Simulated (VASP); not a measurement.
A convergence study with VASP on Ir (fcc): one setting is varied, all else stays as given below, so the limit is that of these other settings. Each run relaxes cell and ions from the cell shown.

```
CELL_PARAMETERS angstrom
      0.00000     1.92000     1.92000
      1.92000     0.00000     1.92000
      1.92000     1.92000     0.00000
ATOMIC_POSITIONS crystal
  Ir 0.00000 0.00000 0.00000
```

Level of theory: LDA (Ceperley-Alder, Perdew-Zunger), VASP's LDA PAW potentials (set 64) (plane waves; VASP 6.6.1). The tightest run used: 550 eV cut-off, 21×21×21 Γ-centred mesh, first-order Methfessel-Paxton smearing of 0.10 eV, potentials Ir.

The settings run are 2×2×2 mesh; 3×3×3 mesh; 4×4×4 mesh; 5×5×5 mesh; 6×6×6 mesh; 7×7×7 mesh; 8×8×8 mesh; 9×9×9 mesh; 10×10×10 mesh; 11×11×11 mesh; 12×12×12 mesh; 13×13×13 mesh; 15×15×15 mesh; 16×16×16 mesh; 17×17×17 mesh; 18×18×18 mesh; 19×19×19 mesh; 20×20×20 mesh; 21×21×21 mesh. From which on does the relaxed volume stay within 0.05 Å³/atom of the tightest run?

From 6×6×6 mesh on: it is off by 0.029 there and by no more than 0.05 in any finer run, while 5×5×5 mesh is off by 0.153.
```json
[
 {"setting": "2×2×2 mesh", "relaxed volume (Å³/atom)": "16.905", "E (eV/atom)": "-5.9285", "irreducible k-points": "3", "difference judged (Å³/atom)": "2.978"},
 {"setting": "3×3×3 mesh", "relaxed volume (Å³/atom)": "14.855", "E (eV/atom)": "-9.0319", "irreducible k-points": "4", "difference judged (Å³/atom)": "0.927"},
 {"setting": "4×4×4 mesh", "relaxed volume (Å³/atom)": "13.572", "E (eV/atom)": "-10.8509", "irreducible k-points": "8", "difference judged (Å³/atom)": "0.356"},
 {"setting": "5×5×5 mesh", "relaxed volume (Å³/atom)": "14.081", "E (eV/atom)": "-10.0669", "irreducible k-points": "10", "difference judged (Å³/atom)": "0.153"},
 {"setting": "6×6×6 mesh", "relaxed volume (Å³/atom)": "13.957", "E (eV/atom)": "-10.2585", "irreducible k-points": "16", "difference judged (Å³/atom)": "0.029"},
 {"setting": "7×7×7 mesh", "relaxed volume (Å³/atom)": "13.885", "E (eV/atom)": "-10.4040", "irreducible k-points": "20", "difference judged (Å³/atom)": "0.043"},
 {"setting": "8×8×8 mesh", "relaxed volume (Å³/atom)": "13.977", "E (eV/atom)": "-10.2454", "irreducible k-points": "29", "difference judged (Å³/atom)": "0.049"},
 {"setting": "9×9×9 mesh", "relaxed volume (Å³/atom)": "13.909", "E (eV/atom)": "-10.3494", "irreducible k-points": "35", "difference judged (Å³/atom)": "0.019"},
 {"setting": "10×10×10 mesh", "relaxed volume (Å³/atom)": "13.929", "E (eV/atom)": "-10.3285", "irreducible k-points": "47", "difference judged (Å³/atom)": "0.001"},
 {"setting": "11×11×11 mesh", "relaxed volume (Å³/atom)": "13.945", "E (eV/atom)": "-10.2948", "irreducible k-points": "56", "difference judged (Å³/atom)": "0.017"},
 {"setting": "12×12×12 mesh", "relaxed volume (Å³/atom)": "13.912", "E (eV/atom)": "-10.3452", "irreducible k-points": "72", "difference judged (Å³/atom)": "0.015"},
 {"setting": "13×13×13 mesh", "relaxed volume (Å³/atom)": "13.936", "E (eV/atom)": "-10.3168", "irreducible k-points": "84", "difference judged (Å³/atom)": "0.008"},
 {"setting": "15×15×15 mesh", "relaxed volume (Å³/atom)": "13.923", "E (eV/atom)": "-10.3309", "irreducible k-points": "120", "difference judged (Å³/atom)": "0.005"},
 {"setting": "16×16×16 mesh", "relaxed volume (Å³/atom)": "13.936", "E (eV/atom)": "-10.3157", "irreducible k-points": "145", "difference judged (Å³/atom)": "0.009"},
 {"setting": "17×17×17 mesh", "relaxed volume (Å³/atom)": "13.925", "E (eV/atom)": "-10.3265", "irreducible k-points": "165", "difference judged (Å³/atom)": "0.002"},
 {"setting": "18×18×18 mesh", "relaxed volume (Å³/atom)": "13.926", "E (eV/atom)": "-10.3269", "irreducible k-points": "195", "difference judged (Å³/atom)": "0.002"},
 {"setting": "19×19×19 mesh", "relaxed volume (Å³/atom)": "13.933", "E (eV/atom)": "-10.3178", "irreducible k-points": "220", "difference judged (Å³/atom)": "0.005"},
 {"setting": "20×20×20 mesh", "relaxed volume (Å³/atom)": "13.923", "E (eV/atom)": "-10.3307", "irreducible k-points": "256", "difference judged (Å³/atom)": "0.004"},
 {"setting": "21×21×21 mesh", "relaxed volume (Å³/atom)": "13.928", "E (eV/atom)": "-10.3255", "irreducible k-points": "286", "difference judged (Å³/atom)": "0.000"}
]
```

The compound is Ir in the fcc structure.
